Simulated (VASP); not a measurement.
Level of theory: PBE GGA, VASP's PBE PAW potentials (set 64) (plane waves; VASP).

VASP ran on this input.

File KPOINTS:
```
k-points along high-symmetry lines
10
Line-mode
Reciprocal
  0.000000   0.000000   0.000000 ! GAMMA
  0.500000  -0.000000   0.000000 ! M

  0.500000  -0.000000   0.000000 ! M
  0.333333   0.333333   0.000000 ! K

  0.333333   0.333333   0.000000 ! K
  0.000000   0.000000   0.000000 ! GAMMA

  0.000000   0.000000   0.000000 ! GAMMA
  0.000000   0.000000   0.500000 ! A

  0.000000   0.000000   0.500000 ! A
  0.500000  -0.000000   0.500000 ! L

  0.500000  -0.000000   0.500000 ! L
  0.333333   0.333333   0.500000 ! H

  0.333333   0.333333   0.500000 ! H
  0.000000   0.000000   0.500000 ! A

  0.500000  -0.000000   0.500000 ! L
  0.500000  -0.000000   0.000000 ! M

  0.333333   0.333333   0.500000 ! H
  0.333333   0.333333   0.000000 ! K
```

**INCAR**
```
ALGO  =  Normal
EDIFF  =  1E-7
ENCUT  =  400
GGA  =  PE
ICHARG  =  11
ISMEAR  =  0
LASPH  =  .TRUE.
LCHARG  =  .FALSE.
LMAXMIX  =  4
LORBIT  =  11
LREAL  =  .FALSE.
LWAVE  =  .FALSE.
NELM  =  100
PREC  =  Accurate
SIGMA  =  0.05
SYSTEM  =  ZrS2
```

POSCAR:
```
ZrS2
1
    1.8431586760    -3.1924444960     0.0000000000
    1.8431586760     3.1924444960     0.0000000000
    0.0000000000     0.0000000000     6.3408382366
Zr S
1 2
Direct
  0.0000000000   1.0000000000   0.0000000000
  0.3333330000   0.6666670000   0.2283806159
  0.6666670000   0.3333330000   0.7716193841
```

POTCAR, in this order: Zr_sv S (PBE.64 set). Program: vasp_std. Read from the step before: CHGCAR.

The resulting files:

OSZICAR:
```
       N       E                     dE             d eps       ncg     rms          rms(c)
DAV:   1     0.154156458305E+03    0.15416E+03   -0.10589E+04  2904   0.112E+03
DAV:   2    -0.119940854249E+02   -0.16615E+03   -0.16442E+03  3888   0.288E+02
DAV:   3    -0.207137435667E+02   -0.87197E+01   -0.86486E+01  5144   0.606E+01
DAV:   4    -0.209221461081E+02   -0.20840E+00   -0.20836E+00  3944   0.824E+00
DAV:   5    -0.209276379997E+02   -0.54919E-02   -0.54917E-02  4688   0.110E+00
DAV:   6    -0.209277103971E+02   -0.72397E-04   -0.72396E-04  3848   0.147E-01
DAV:   7    -0.209277128552E+02   -0.24581E-05   -0.24581E-05  4712   0.199E-02
DAV:   8    -0.209277128878E+02   -0.32585E-07   -0.32597E-07  3784   0.282E-03
   1 F= -.20927713E+02 E0= -.20927713E+02  d E =-.506300E-14
```

File OUTCAR:
```
 val. band max:        3.5604596836   @ k =   0.0000   0.0000   0.0000

 cond. band min:       4.6612298837   @ k =   0.5000   0.0000   0.5000



 k-point     1 :       0.0000    0.0000    0.0000
  band No.  band energies     occupation
      1     -45.3454      2.00000
      2     -23.4001      2.00000
      3     -23.2512      2.00000
      4     -23.2512      2.00000
      5      -8.8540      2.00000
      6      -7.5792      2.00000
      7      -0.4299      2.00000
      8       0.9361      2.00000
      9       0.9361      2.00000
     10       3.3789      2.00000
     11       3.5605      2.00000
     12       3.5605      2.00000
     13       5.2440      0.00000
     14       5.2440      0.00000
     15       6.0387      0.00000
     16       8.6826      0.00000

 k-point     2 :       0.0556    0.0000    0.0000
  band No.  band energies     occupation
      1     -45.3449      2.00000
      2     -23.3985      2.00000
      3     -23.2589      2.00000
      4     -23.2529      2.00000
      5      -8.8229      2.00000
      6      -7.5857      2.00000
      7      -0.3886      2.00000
      8       0.8906      2.00000
      9       0.9557      2.00000
     10       3.3341      2.00000
     11       3.4183      2.00000
     12       3.4632      2.00000
     13       5.2927      0.00000
     14       5.3591      0.00000
     15       6.0725      0.00000
     16       8.5231      0.00000

 k-point     3 :       0.1111    0.0000    0.0000
  band No.  band energies     occupation
      1     -45.3434      2.00000
      2     -23.3940      2.00000
      3     -23.2809      2.00000
      4     -23.2577      2.00000
      5      -8.7322      2.00000
      6      -7.6043      2.00000
      7      -0.2681      2.00000
      8       0.7807      2.00000
      9       1.0102      2.00000
     10       2.8069      2.00000
     11       3.2403      2.00000
     12       3.4870      2.00000
     13       5.3293      0.00000
     14       5.6313      0.00000
...
```

The density is held fixed in this step, so its total energy and stress have no physical meaning. Without a dispersion term in the relaxation, distances and binding between the weakly bound layers, chains or molecules are unreliable, and so is what depends on them.

The compound is ZrS2 in the 1T layered structure. It was relaxed first, which changed the volume by +11 %.
